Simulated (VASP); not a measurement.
## PbZrO3 (001), ZrO2 faces, 5 units in VASP

Wanted: how PbZrO3 (001), ZrO2 faces, 5 units relaxes, and what it costs to take an electron out.

Program: VASP 6.6.1. Level of theory: PBE; plane waves and PAW (Zr_sv, O, Pb). Results are calculated unless marked as measured.

## 1. Set-up

The cell holds 28 atoms: 6 Zr, 17 O and 5 Pb. Its edges and angles: a = 4.160 Å, b = 4.160 Å, c = 38.800 Å, α = 90.0°, β = 90.0°, γ = 90.0°. It derives from PbZrO3 (perovskite PbZrO3). Vacuum lies along c.

## 2. Surface relaxation

All atoms relax at the fixed cell.

The input, INCAR:

```
SYSTEM = Zr6Pb5O17
PREC = Normal
ENCUT = 400
EDIFF = 1E-05
NELM = 120
ISMEAR = 0
SIGMA = 0.05
LREAL = Auto
ALGO = Fast
GGA = PE
NBANDS = 116
LASPH = .TRUE.
LORBIT = 11
LWAVE = .FALSE.
LCHARG = .FALSE.
KPAR = 4
IBRION = 2
NSW = 40
ISIF = 2
EDIFFG = -0.03
POTIM = 0.4
MAXMIX = 40
IDIPOL = 3
LDIPOL = .TRUE.
DIPOL = 0.5 0.5 0.5
```

The input, POSCAR:

```
Zr6Pb5O17
1.0
    4.1600000000      0.0000000000      0.0000000000
    0.0000000000      4.1600000000      0.0000000000
    0.0000000000      0.0000000000     38.8000000000
Zr O Pb
6 17 5
Direct
    0.5000000000      0.5000000000      0.2319587629
    0.5000000000      0.5000000000      0.3391752577
    0.5000000000      0.5000000000      0.4463917526
    0.5000000000      0.5000000000      0.5536082474
    0.5000000000      0.5000000000      0.6608247423
    0.5000000000      0.5000000000      0.7680412371
    0.0000000000      0.5000000000      0.2319587629
    0.5000000000      0.0000000000      0.2319587629
    0.5000000000      0.5000000000      0.2855670103
    0.0000000000      0.5000000000      0.3391752577
    0.5000000000      0.0000000000      0.3391752577
    0.5000000000      0.5000000000      0.3927835052
    0.0000000000      0.5000000000      0.4463917526
    0.5000000000      0.0000000000      0.4463917526
    0.5000000000      0.5000000000      0.5000000000
    0.0000000000      0.5000000000      0.5536082474
    0.5000000000      0.0000000000      0.5536082474
    0.5000000000      0.5000000000      0.6072164948
    0.0000000000      0.5000000000      0.6608247423
    0.5000000000      0.0000000000      0.6608247423
    0.5000000000      0.5000000000      0.7144329897
    0.0000000000      0.5000000000      0.7680412371
    0.5000000000      0.0000000000      0.7680412371
    0.0000000000      0.0000000000      0.2855670103
    0.0000000000      0.0000000000      0.3927835052
    0.0000000000      0.0000000000      0.5000000000
    0.0000000000      0.0000000000      0.6072164948
    0.0000000000      0.0000000000      0.7144329897
```

The input, KPOINTS:

```
Automatic mesh
0
Gamma
6 6 1
0 0 0
```

PAW data sets: Zr_sv, O and Pb (PBE family, release 64).

On the command line:

```sh
$ mpirun -np 4 vasp_std
```

The program printed:

```text
[banner, memory and clock lines left out]
running    4 mpi-ranks, on    1 nodes
 distrk:  each k-point on    1 cores,    4 groups
 distr:  one band on    1 cores,    1 groups

 POSCAR found type information on POSCAR ZrO Pb
 POSCAR found :  3 types and      28 ions
 LDA part: xc-table for (Slater+PW92), standard interpolation
 POSCAR, INCAR and KPOINTS ok, starting setup
 FFT: planning ... GRIDC
 FFT: planning ... GRID_SOFT
 FFT: planning ... GRID
 WAVECAR not read
 entering main loop
       N       E                     dE             d eps       ncg     rms          rms(c)
DAV:   1     0.176358669157E+04    0.17636E+04   -0.85182E+04  2632   0.124E+03
DAV:   2    -0.479866455497E+02   -0.18116E+04   -0.17497E+04  2956   0.368E+02
DAV:   3    -0.256447330840E+03   -0.20846E+03   -0.20693E+03  2756   0.121E+02
DAV:   4    -0.271980084808E+03   -0.15533E+02   -0.15498E+02  4000   0.288E+01
DAV:   5    -0.273532944400E+03   -0.15529E+01   -0.15526E+01  3432   0.552E+00    0.704E+01
RMM:   6    -0.221172030530E+03    0.52361E+02   -0.24247E+02  2339   0.366E+01    0.310E+01
RMM:   7    -0.223679345641E+03   -0.25073E+01   -0.48214E+01  3120   0.120E+01    0.178E+01
RMM:   8    -0.222961545647E+03    0.71780E+00   -0.66780E+00  2895   0.654E+00    0.777E+00
RMM:   9    -0.222963167848E+03   -0.16222E-02   -0.21362E+00  3416   0.297E+00    0.250E+00
RMM:  10    -0.223016206834E+03   -0.53039E-01   -0.68570E-01  3664   0.162E+00    0.165E+00
RMM:  11    -0.223019166041E+03   -0.29592E-02   -0.27985E-01  3406   0.126E+00    0.541E-01
RMM:  12    -0.223025364355E+03   -0.61983E-02   -0.97196E-02  3570   0.665E-01    0.426E-01
RMM:  13    -0.223031004877E+03   -0.56405E-02   -0.57087E-02  3885   0.395E-01    0.275E-01
RMM:  14    -0.223033505506E+03   -0.25006E-02   -0.25032E-02  3959   0.290E-01    0.529E-01
RMM:  15    -0.223035229531E+03   -0.17240E-02   -0.12215E-02  3409   0.301E-01    0.144E-01
RMM:  16    -0.223036742300E+03   -0.15128E-02   -0.73401E-03  3698   0.183E-01    0.657E-02
RMM:  17    -0.223037240990E+03   -0.49869E-03   -0.25447E-03  3875   0.904E-02    0.431E-02
WARNING in EDDRMM: call to ZHEGV failed, returncode =   8  4     32
RMM:  18    -0.223037986020E+03   -0.74503E-03   -0.12757E-03  3634   0.630E-02    0.265E-02
RMM:  19    -0.223038609087E+03   -0.62307E-03   -0.66233E-04  3338   0.451E-02    0.269E-02
WARNING in EDDRMM: call to ZHEGV failed, returncode =   6  3     95
RMM:  20    -0.223038776787E+03   -0.16770E-03   -0.35414E-04  2762   0.303E-02    0.198E-02
RMM:  21    -0.223038869152E+03   -0.92365E-04   -0.19170E-04  2578   0.240E-02    0.102E-02
RMM:  22    -0.223038924095E+03   -0.54943E-04   -0.11664E-04  2265   0.191E-02    0.427E-03
RMM:  23    -0.223038979029E+03   -0.54934E-04   -0.70339E-05  2151   0.159E-02    0.453E-03
RMM:  24    -0.223039037118E+03   -0.58088E-04   -0.47920E-05  1970   0.135E-02    0.592E-03
RMM:  25    -0.223039053650E+03   -0.16533E-04   -0.26693E-05  1692   0.112E-02    0.537E-03
WARNING in EDDRMM: call to ZHEGV failed, returncode =   6  3      8
WARNING in EDDRMM: call to ZHEGV failed, returncode =   8  4      7
WARNING in EDDRMM: call to ZHEGV failed, returncode =   6  3     66
RMM:  26    -0.223039072268E+03   -0.18618E-04   -0.22427E-05  1722   0.104E-02    0.402E-03
RMM:  27    -0.223039078401E+03   -0.61334E-05   -0.15103E-05  1573   0.926E-03
   1 F= -.22303908E+03 E0= -.22303908E+03  d E =-.223039E+03
 curvature:   0.00 expect dE= 0.000E+00 dE for cont linesearch  0.000E+00
 trial: gam= 0.00000 g(F)=  0.387E+00 g(S)=  0.000E+00 ort = 0.000E+00 (trialstep = 0.100E+01)
 search vector abs. value=  0.387E+00
 bond charge predicted
       N       E                     dE             d eps       ncg     rms          rms(c)
DAV:   1    -0.223081593803E+03   -0.42522E-01   -0.73459E+01  2440   0.242E+01    0.391E+00
RMM:   2    -0.223211934133E+03   -0.13034E+00   -0.18747E+00  2441   0.405E+00    0.322E+00
RMM:   3    -0.223223627301E+03   -0.11693E-01   -0.32711E-01  2977   0.151E+00    0.167E+00
RMM:   4    -0.223226231751E+03   -0.26045E-02   -0.78597E-02  3155   0.697E-01    0.116E+00
RMM:   5    -0.223218229858E+03    0.80019E-02   -0.58108E-02  3045   0.613E-01    0.479E-01
RMM:   6    -0.223218554014E+03   -0.32416E-03   -0.19930E-02  3498   0.319E-01    0.347E-01
RMM:   7    -0.223221413774E+03   -0.28598E-02   -0.52309E-03  3305   0.172E-01    0.213E-01
RMM:   8    -0.223222388274E+03   -0.97450E-03   -0.20686E-03  3468   0.972E-02    0.132E-01
RMM:   9    -0.223222573311E+03   -0.18504E-03   -0.92623E-04  3355   0.581E-02    0.834E-02
WARNING in EDDRMM: call to ZHEGV failed, returncode =   6  3     85
RMM:  10    -0.223222698884E+03   -0.12557E-03   -0.42437E-04  2943   0.393E-02    0.551E-02
RMM:  11    -0.223222780946E+03   -0.82062E-04   -0.21518E-04  2797   0.327E-02    0.255E-02
WARNING in EDDRMM: call to ZHEGV failed, returncode =   8  4     28
RMM:  12    -0.223222790862E+03   -0.99168E-05   -0.12056E-04  2530   0.226E-02    0.146E-02
RMM:  13    -0.223222806567E+03   -0.15705E-04   -0.65693E-05  2290   0.178E-02    0.503E-03
RMM:  14    -0.223222813620E+03   -0.70531E-05   -0.43278E-05  1885   0.135E-02
   2 F= -.22322281E+03 E0= -.22322281E+03  d E =-.183735E+00
[...]
WARNING in EDDRMM: call to ZHEGV failed, returncode =   6  3     59
[... from here on, the cycles between the ionic steps are left out ...]
   3 F= -.22322531E+03 E0= -.22322531E+03  d E =-.186234E+00
[...]
WARNING in EDDRMM: call to ZHEGV failed, returncode =   6  3     27
[...]
WARNING in EDDRMM: call to ZHEGV failed, returncode =   6  3     52
   4 F= -.22331841E+03 E0= -.22331841E+03  d E =-.930971E-01
   5 F= -.22337488E+03 E0= -.22337488E+03  d E =-.149571E+00
[...]
WARNING in EDDRMM: call to ZHEGV failed, returncode =   6  3     33
   6 F= -.22343220E+03 E0= -.22343220E+03  d E =-.573209E-01
   7 F= -.22343279E+03 E0= -.22343279E+03  d E =-.579090E-01
[...]
WARNING in EDDRMM: call to ZHEGV failed, returncode =   8  4     69
[...]
WARNING in EDDRMM: call to ZHEGV failed, returncode =   6  3     88
[...]
WARNING in EDDRMM: call to ZHEGV failed, returncode =   6  3     25
[...]
WARNING in EDDRMM: call to ZHEGV failed, returncode =   6  3     34
   8 F= -.22345134E+03 E0= -.22345134E+03  d E =-.185460E-01
   9 F= -.22345187E+03 E0= -.22345187E+03  d E =-.190771E-01
[...]
WARNING in EDDRMM: call to ZHEGV failed, returncode =   6  3     66
  10 F= -.22345593E+03 E0= -.22345593E+03  d E =-.405617E-02
  11 F= -.22345625E+03 E0= -.22345625E+03  d E =-.438109E-02
[...]
WARNING in EDDRMM: call to ZHEGV failed, returncode =   6  3     64
WARNING in EDDRMM: call to ZHEGV failed, returncode =   6  3     72
[...]
WARNING in EDDRMM: call to ZHEGV failed, returncode =   6  3     34
  12 F= -.22345806E+03 E0= -.22345806E+03  d E =-.180815E-02
  13 F= -.22345836E+03 E0= -.22345836E+03  d E =-.210982E-02
  14 F= -.22345962E+03 E0= -.22345962E+03  d E =-.125857E-02
  15 F= -.22345988E+03 E0= -.22345988E+03  d E =-.152418E-02
  16 F= -.22346054E+03 E0= -.22346054E+03  d E =-.653479E-03
[...]
WARNING in EDDRMM: call to ZHEGV failed, returncode =   8  4     29
WARNING in EDDRMM: call to ZHEGV failed, returncode =   8  4     25
[...]
WARNING in EDDRMM: call to ZHEGV failed, returncode =   8  4     32
  17 F= -.22346115E+03 E0= -.22346115E+03  d E =-.126286E-02
  18 F= -.22346233E+03 E0= -.22346233E+03  d E =-.117953E-02
[...]
WARNING in EDDRMM: call to ZHEGV failed, returncode =   6  3     47
[...]
WARNING in EDDRMM: call to ZHEGV failed, returncode =   8  4     32
  19 F= -.22346269E+03 E0= -.22346269E+03  d E =-.153960E-02
[...]
WARNING in EDDRMM: call to ZHEGV failed, returncode =   8  4     44
  20 F= -.22346335E+03 E0= -.22346335E+03  d E =-.659060E-03
[...]
WARNING in EDDRMM: call to ZHEGV failed, returncode =   8  4      7
  21 F= -.22346468E+03 E0= -.22346468E+03  d E =-.198945E-02
  22 F= -.22346482E+03 E0= -.22346482E+03  d E =-.213148E-02
  23 F= -.22346511E+03 E0= -.22346511E+03  d E =-.241868E-02
  24 F= -.22346633E+03 E0= -.22346633E+03  d E =-.122286E-02
  25 F= -.22346707E+03 E0= -.22346707E+03  d E =-.195997E-02
[...]
WARNING in EDDRMM: call to ZHEGV failed, returncode =   6  3     88
[...]
WARNING in EDDRMM: call to ZHEGV failed, returncode =   6  3      8
  26 F= -.22346748E+03 E0= -.22346748E+03  d E =-.237584E-02
  27 F= -.22346752E+03 E0= -.22346752E+03  d E =-.241225E-02
  28 F= -.22346807E+03 E0= -.22346807E+03  d E =-.556963E-03
[...]
WARNING in EDDRMM: call to ZHEGV failed, returncode =   6  3     14
  29 F= -.22346879E+03 E0= -.22346879E+03  d E =-.127496E-02
 curvature:  -4.70 expect dE=-0.425E-02 dE for cont linesearch -0.113E-04
 trial: gam= 0.89604 g(F)=  0.904E-03 g(S)=  0.000E+00 ort =-0.104E-03 (trialstep = 0.945E+00)
 search vector abs. value=  0.434E-02
 bond charge predicted
       N       E                     dE             d eps       ncg     rms          rms(c)
DAV:   1    -0.223468182299E+03    0.60845E-03   -0.64354E-01  2320   0.278E+00    0.151E-01
RMM:   2    -0.223469518409E+03   -0.13361E-02   -0.11584E-02  2412   0.387E-01    0.207E-01
RMM:   3    -0.223469200957E+03    0.31745E-03   -0.26757E-03  2951   0.126E-01    0.117E-01
RMM:   4    -0.223469217524E+03   -0.16567E-04   -0.44516E-04  3067   0.547E-02    0.132E-01
RMM:   5    -0.223469140869E+03    0.76655E-04   -0.14860E-04  2641   0.261E-02    0.122E-01
RMM:   6    -0.223469157524E+03   -0.16655E-04   -0.57844E-05  1964   0.160E-02    0.122E-01
WARNING in EDDRMM: call to ZHEGV failed, returncode =   8  4     43
RMM:   7    -0.223469170783E+03   -0.13259E-04   -0.88219E-05  2388   0.214E-02    0.112E-01
WARNING in EDDRMM: call to ZHEGV failed, returncode =   6  3     66
RMM:   8    -0.223469158751E+03    0.12031E-04   -0.62287E-05  2062   0.160E-02    0.991E-02
RMM:   9    -0.223469093445E+03    0.65306E-04   -0.97893E-05  2355   0.176E-02    0.752E-02
WARNING in EDDRMM: call to ZHEGV failed, returncode =   6  3     45
WARNING in EDDRMM: call to ZHEGV failed, returncode =   6  3     82
RMM:  10    -0.223469087907E+03    0.55377E-05   -0.17456E-05  1524   0.896E-03
  30 F= -.22346909E+03 E0= -.22346909E+03  d E =-.295103E-03
 trial-energy change:   -0.000295  1 .order   -0.000355   -0.000766    0.000057
 step:   0.8390(harm=  0.8801)  dis= 0.00460  next Energy=  -223.469091 (dE=-0.298E-03)
 reached required accuracy - stopping structural energy minimisation
```

The job ended after 35 min (4 MPI ranks of AMD EPYC 7R43, shared host; peak memory 2.2 GiB).

The logs omit lines about the potential files and the build; timing stands in the text.

(Part 1 of 5 ends here.)

[Lines on the potential files, build, host, timing and source positions are cut from VASP's logs without a mark.]

[Logs are printed without paths, hosts, clocks, repeated set-up lines and the standing remarks that a program may print on its own settings, such as how far it seeks lower states.]

[Hosts, paths, dates, database ids (printed as entryN), source tags and the programs' standing remarks are cut or masked in the printed files.]

[In band tables of VASP the shares of atoms and orbitals are scaled to a sum of 1 inside the atoms' spheres.]

[Runs that stopped without an error message from VASP are left out.]
